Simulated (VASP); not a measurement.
# SnTeSe in VASP: further runs

The runs below take SnTeSe through single point, with PBE+D3(BJ).

Program: VASP 6.6.1. These are calculated values, not measurements. Logs are shortened: lines on timing, memory, paths and dates and some standing lists are left out, and cuts for length are marked.

### 1 The cell of the first run

The cell holds a slab with vacuum, 6 atoms: a = 3.935 Å, b = 3.935 Å, c = 24.347 Å, α = 90.00°, β = 90.00°, γ = 120.00°.

The cell was built by a generator and needn't be a form met in nature.

### 2 Single point, PBE+D3(BJ) (upper layer slid by (1/6, 4/6) of the cell)

Input file INCAR:

```
PREC = Accurate
ENCUT = 520
EDIFF = 1E-6
ISMEAR = 0
SIGMA = 0.1
LREAL = False
LASPH = True
NELM = 100
ALGO = Fast
ISIF = 2
LWAVE = False
LCHARG = False
LDIPOL = True
IDIPOL = 3
DIPOL = 0.5 0.5 0.390
GGA = PE
IVDW = 12
NBANDS = 35
```

Input file KPOINTS:

```
regular mesh
0
Gamma
  9 9 1
```

Input file POSCAR:

```
SnTeSe
1.0
    3.9346204727      0.0000000000      0.0000000000
   -1.9673102363      3.4074812836      0.0000000000
    0.0000000000      0.0000000000     24.3465357784
Sn Se Te
2 2 2
Direct
    0.0000000000      0.0000000000      0.2611267592
    0.1666666667      0.6666666667      0.5195401887
    0.3333333333      0.6666666667      0.3254371776
    0.5000000000      1.3333333333      0.4552297703
    0.6666666667      0.3333333333      0.1848312237
    0.8333333333      1.0000000000      0.5958357242
```

Potentials or basis: VASP PAW PBE potentials, release 64 (Sn_d, Se, Te).

On the command line:

```
> cat potpaw_PBE.64/Sn_d/POTCAR potpaw_PBE.64/Se/POTCAR potpaw_PBE.64/Te/POTCAR > POTCAR
> mpirun -np 1 vasp_std > vasp.out
```

OUTCAR:

```text
PREC = Accurate
   ENCUT = 520
   EDIFF = 1E-6
   ISMEAR = 0
   LREAL = False
   LASPH = True
   NELM = 100
   ISIF = 2
   GGA = PE
   IVDW = 12
 IVDW          = 12

 ion  position               nearest neighbor table
   1  0.000  0.000  0.261-   3 2.76   3 2.76   3 2.76   5 2.93   5 2.93   5 2.93
   2  0.167  0.667  0.520-   4 2.76   4 2.76   4 2.76   6 2.93   6 2.93   6 2.93
   3  0.333  0.667  0.325-   1 2.76   1 2.76   1 2.76
   4  0.500  0.333  0.455-   2 2.76   2 2.76   2 2.76
   5  0.667  0.333  0.185-   1 2.93   1 2.93   1 2.93
   6  0.833  0.000  0.596-   2 2.93   2 2.93   2 2.93

  LATTYP: Found a hexagonal cell.
 ALAT       =     3.9346204727
 C/A-ratio  =     6.1877723525

  Lattice vectors:

 A1 = (   3.9346204727,   0.0000000000,   0.0000000000)
 A2 = (  -1.9673102363,   3.4074812836,   0.0000000000)
 A3 = (   0.0000000000,   0.0000000000,  24.3465357784)

Analysis of symmetry for initial positions (statically):
=====================================================================
 Subroutine PRICEL returns:
 Original cell was already a primitive cell.

 Routine SETGRP: Setting up the symmetry group for a
 hexagonal supercell.

 Subroutine GETGRP returns: Found  1 space group operations
 (whereof  1 operations were pure point group operations)
 out of a pool of 24 trial point group operations.

The static configuration has the point symmetry C_1 .

Analysis of symmetry for dynamics (positions and initial velocities):
=====================================================================
 Subroutine PRICEL returns:
 Original cell was already a primitive cell.

 Routine SETGRP: Setting up the symmetry group for a
 hexagonal supercell.

 Subroutine GETGRP returns: Found  1 space group operations
 (whereof  1 operations were pure point group operations)
 out of a pool of 24 trial point group operations.

The dynamic configuration has the point symmetry C_1 .

 Subroutine INISYM returns: Found  1 space group operations
 (whereof  1 operations are pure point group operations),
 and found     1 'primitive' translations

----------------------------------------------------------------------------------------

                                     Primitive cell

  volume of cell :     326.4176

  direct lattice vectors                    reciprocal lattice vectors
     3.934620473  0.000000000  0.000000000     0.254154119  0.146735949  0.000000000
    -1.967310236  3.407481284  0.000000000     0.000000000  0.293471898  0.000000000
     0.000000000  0.000000000 24.346535778     0.000000000  0.000000000  0.041073605

  length of vectors
     3.934620473  3.934620473 24.346535778     0.293471898  0.293471898  0.041073605

  position of ions in fractional coordinates (direct lattice)
     0.000000000  0.000000000  0.261126759
     0.166666667  0.666666667  0.519540189
     0.333333333  0.666666667  0.325437178
     0.500000000  0.333333333  0.455229770
     0.666666667  0.333333333  0.184831224
     0.833333333  0.000000000  0.595835724

  ion indices of the primitive-cell ions
   primitive index   ion index
                 1           1
                 2           2
                 3           3
                 4           4
                 5           5
                 6           6

----------------------------------------------------------------------------------------

 KPOINTS: regular mesh

Automatic generation of k-mesh.
 Grid dimensions read from file:
 generate k-points for:    9    9    1

 Generating k-lattice:

  Cartesian coordinates                     Fractional coordinates (reciprocal lattice)
     0.028239347  0.016303994  0.000000000     0.111111111 -0.000000000  0.000000000
     0.000000000  0.032607989  0.000000000     0.000000000  0.111111111  0.000000000
     0.000000000  0.000000000  0.041073605     0.000000000  0.000000000  1.000000000

  Length of vectors
     0.032607989  0.032607989  0.041073605

  Shift w.r.t. Gamma in fractional coordinates (k-lattice)
     0.000000000  0.000000000  0.000000000

 Subroutine IBZKPT returns following result:
 ===========================================

 Found     41 irreducible k-points:

 Following reciprocal coordinates:
            Coordinates               Weight
  0.000000  0.000000  0.000000      1.000000
  0.111111  0.000000  0.000000      2.000000
  0.000000  0.111111  0.000000      2.000000
 -0.111111  0.111111  0.000000      2.000000
  0.222222  0.000000  0.000000      2.000000
  0.000000  0.222222  0.000000      2.000000
[... 16 lines left out ...]
  0.333333  0.111111  0.000000      2.000000
 -0.111111  0.444444  0.000000      2.000000
 [... further k-points ...]
   k-points           NKPTS =     41   k-points in BZ     NKDIM =     41   number of bands    NBANDS=     35
   number of dos      NEDOS =    301   number of ions     NIONS =      6
   total plane-waves  NPLWV = 172800
   dimension x,y,z NGX =    30 NGY =   30 NGZ =  192
   dimension x,y,z NGXF=    60 NGYF=   60 NGZF=  384
   ions per type =               2   2   2
   NGX,Y,Z   is equivalent  to a cutoff of  12.68, 12.68, 13.11 a.u.
   NGXF,Y,Z  is equivalent  to a cutoff of  25.35, 25.35, 26.22 a.u.
 SYSTEM =  unknown system
   PREC   = accura    normal or accurate (medium, high low for compatibility)
   ISTART =      0    job   : 0-new  1-cont  2-samecut
   ICHARG =      2    charge: 1-file 2-atom 10-const
   ISPIN  =      1    spin polarized calculation?
   LNONCOLLINEAR =      F non collinear calculations
   LSORBIT =      F    spin-orbit coupling
   LASPH  =      T    aspherical Exc in radial PAW
   ENCUT  =  520.0 eV  38.22 Ry    6.18 a.u.   7.32  7.32 45.27*2*pi/ulx,y,z
   NELM   =    100;   NELMIN=  2; NELMDL= -5     # of ELM steps
   EDIFF  = 0.1E-05   stopping-criterion for ELM
   LREAL  =      F    real-space projection
   EDIFFG = 0.1E-04   stopping-criterion for IOM
   NSW    =      0    number of steps for IOM
   IBRION =     -1    ionic relax: 0-MD 1-quasi-New 2-CG
   NFREE  =      0    steps in history (QN), initial steepest desc. (CG)
   ISIF   =      2    stress and relaxation
   ISYM   =      2    0-nonsym 1-usesym 2-fastsym
   POTIM  = 0.5000    time-step for ionic-motion
   TEBEG  =    0.0;   TEEND  =   0.0 temperature during run
   PSTRESS=    0.0 pullay stress
   NELECT =      52.0000    total number of electrons
   NUPDOWN=      -1.0000    fix difference up-down
   EMIN   =  10.00;   EMAX   =-10.00  energy-range for DOS
   EFERMI =   0.00;   METHOD = LEGACY
   ISMEAR =     0;   SIGMA  =   0.10  broadening in eV -4-tet -1-fermi 0-gaus
   EFERMI_NEDOS =   21; number of points for ismear=-14 and -15
   IALGO  =     68    algorithm
   IMIX   =      4    mixing-type and parameters
     AMIX     =   0.40;   BMIX     =  1.00
     AMIX_MAG =   1.60;   BMIX_MAG =  1.00
  volume/ion in A,a.u.               =      54.40       367.13
  Fermi-wavevector in a.u.,A,eV,Ry     =   0.887465  1.677066 10.715879  0.787595
  Thomas-Fermi vector in A             =   2.008767
   LORBIT       =      0    0 simple, 1 ext, 2 COOP (PROOUT), +10 PAW based schemes
   GGA     = PE    functional components
   LHFCALC =     F    Hartree Fock is set to
   AEXX    =    0.0000 exact exchange contribution
   IVDW    =    12    specifies the selected vdW correction
   LEPSILON=     F    determine dielectric tensor
   LRPA    =     F    only Hartree local field effects (RPA)
 non-spin polarized calculation
 RMM-DIIS sequential band-by-band and
 Gauss-broadening in eV      SIGMA  =   0.10
  energy-cutoff  :      520.00
  volume of cell :      326.42
 maximum number of plane-waves:      8833
 NGX is ok and might be reduce to    30
   NGX = 15   NGY = 15   NGZ = 91

 dipolmoment           0.000000      0.000000     -0.000385 electrons x Angstroem

 number of electron      52.0000013 magnetization

 dipolmoment           0.000000      0.000000      0.000391 electrons x Angstroem

 Free energy of the ion-electron system (eV)
  ---------------------------------------------------
  ext. energy  EPLUGINS =         0.00000000
  ---------------------------------------------------
  free energy    TOTEN  =       -22.00703468 eV

  energy without entropy =      -21.99402183  energy(sigma->0) =      -22.00052826

 E-fermi :   0.5927     XC(G=0):  -5.4865

 val. band max:        0.5842153213   @ k =  -0.1111   0.1111   0.0000
 cond. band min:       0.5946656386   @ k =  -0.1111   0.1111   0.0000
 fundamental gap:      0.0104503173
 Fermi energy:         0.5927430295

 k-point     1 :       0.0000    0.0000    0.0000
  band No.  band energies     occupation
      1     -21.1370      2.00000
      2     -21.1354      2.00000
      3     -21.1315      2.00000
      4     -21.1310      2.00000
      5     -21.1011      2.00000
      6     -21.0966      2.00000
[... 27 lines left out ...]
     34       4.2141      0.00000
     35       4.9999      0.00000

 k-point     2 :       0.1111    0.0000    0.0000
  band No.  band energies     occupation
      1     -21.1398      2.00000
      2     -21.1345      2.00000
      3     -21.1321      2.00000
      4     -21.1277      2.00000
      5     -21.0992      2.00000
      6     -21.0984      2.00000
[... 27 lines left out ...]
     34       4.4818      0.00000
     35       5.2459      0.00000

 k-point     3 :       0.0000    0.1111    0.0000
  band No.  band energies     occupation
      1     -21.1395      2.00000
      2     -21.1341      2.00000
      3     -21.1325      2.00000
      4     -21.1282      2.00000
      5     -21.0994      2.00000
      6     -21.0980      2.00000
[... 27 lines left out ...]
     34       4.4573      0.00000
     35       5.2924      0.00000

 k-point     4 :      -0.1111    0.1111    0.0000
  band No.  band energies     occupation
      1     -21.1385      2.00000
      2     -21.1344      2.00000
      3     -21.1336      2.00000
      4     -21.1278      2.00000
      5     -21.1000      2.00000
      6     -21.0969      2.00000
[... 27 lines left out ...]
     34       4.4406      0.00000
     35       5.2536      0.00000

 k-point     5 :       0.2222    0.0000    0.0000
  band No.  band energies     occupation
      1     -21.1486      2.00000
      2     -21.1432      2.00000
      3     -21.1245      2.00000
      4     -21.1202      2.00000
      5     -21.1041      2.00000
      6     -21.0994      2.00000
[... 638 lines left out ...]
 k-point    22 :       0.3333   -0.1111    0.0000
  band No.  band energies     occupation
      1     -21.1526      2.00000
      2     -21.1478      2.00000
      3     -21.1236      2.00000
      4     -21.1187      2.00000
      5     -21.1059      2.00000
      6     -21.1011      2.00000
[... 27 lines left out ...]
     34       5.3065      0.00000
     35       6.0258      0.00000

 k-point    23 :       0.3333    0.1111    0.0000
  band No.  band energies     occupation
      1     -21.1615      2.00000
      2     -21.1559      2.00000
      3     -21.1203      2.00000
      4     -21.1164      2.00000
      5     -21.1092      2.00000
      6     -21.1046      2.00000
[... 27 lines left out ...]
     34       5.1506      0.00000
     35       5.6871      0.00000

 k-point    24 :      -0.1111    0.4444    0.0000
  band No.  band energies     occupation
      1     -21.1606      2.00000
      2     -21.1554      2.00000
      3     -21.1216      2.00000
      4     -21.1171      2.00000
      5     -21.1094      2.00000
      6     -21.1048      2.00000
[... 27 lines left out ...]
     34       5.1652      0.00000
     35       5.6193      0.00000

 [... further k-points ...]

------------------------ aborting loop because EDIFF is reached ----------------------------------------

 vacuum level on the upper side and lower side of the slab       (xc-potential included)        -0.169        -0.177

 Edisp (eV)   -1.91123

 E8    (eV) :    -0.8881

  FORCE on cell =-STRESS in cart. coord.  units (eV):
  Direction    XX          YY          ZZ          XY          YZ          ZX
  --------------------------------------------------------------------------------------
  -------------------------------------------------------------------------------------
  Total      -0.00836    -0.00220    -0.18372     0.06834    -0.05896     0.08559
  in kB      -0.04103    -0.01081    -0.90175     0.33545    -0.28939     0.42010
  external pressure =       -0.32 kB  Pullay stress =        0.00 kB

 VOLUME and BASIS-vectors are now :
 -----------------------------------------------------------------------------
  energy-cutoff  :      520.00
  volume of cell :      326.42
      direct lattice vectors                 reciprocal lattice vectors
     3.934620473  0.000000000  0.000000000     0.254154119  0.146735949  0.000000000
    -1.967310236  3.407481284  0.000000000     0.000000000  0.293471898  0.000000000
     0.000000000  0.000000000 24.346535778     0.000000000  0.000000000  0.041073605

 POSITION                                       TOTAL-FORCE (eV/Angst)
 -----------------------------------------------------------------------------------
      0.00000      0.00000      6.35753         0.014690     -0.003559      0.020797
     -0.65577      2.27165     12.64900        -0.002795      0.006180     -0.017677
     -0.00000      2.27165      7.92327        -0.067462      0.029923      0.081002
      1.31154      1.13583     11.08327         0.032253     -0.035252     -0.092269
      1.96731      1.13583      4.50000         0.013356      0.000030     -0.022028
      3.27885      0.00000     14.50654         0.009957      0.002678      0.030175
 -----------------------------------------------------------------------------------
    total drift:                               -0.000048      0.000026      0.000112

  FREE ENERGIE OF THE ION-ELECTRON SYSTEM (eV)
  ---------------------------------------------------
  free  energy   TOTEN  =       -23.9182599218 eV

  energy  without entropy=      -23.9052470675  energy(sigma->0) =      -23.91175349

 vacuum level on the upper side and lower side of the slab         5.372         5.364
```

Wall time 8.4 min (1 thread of Intel Xeon 6975P-C (Granite Rapids), shared host); peak memory 0.72 GiB.

What came out:

- Free energy: -23.9183 eV
- Largest force: 0.110 eV/Å
- Band gap on the k mesh: none (metal or under the smearing width)
- Dispersion energy per atom: -0.319 eV

Forces on the atoms (eV/Å):
```
Sn   0.015 -0.004  0.021
Sn  -0.003  0.006 -0.018
Se  -0.067  0.030  0.081
Se   0.032 -0.035 -0.092
Te   0.013  0.000 -0.022
Te   0.010  0.003  0.030
```

(Continued in part 2 of 2.)
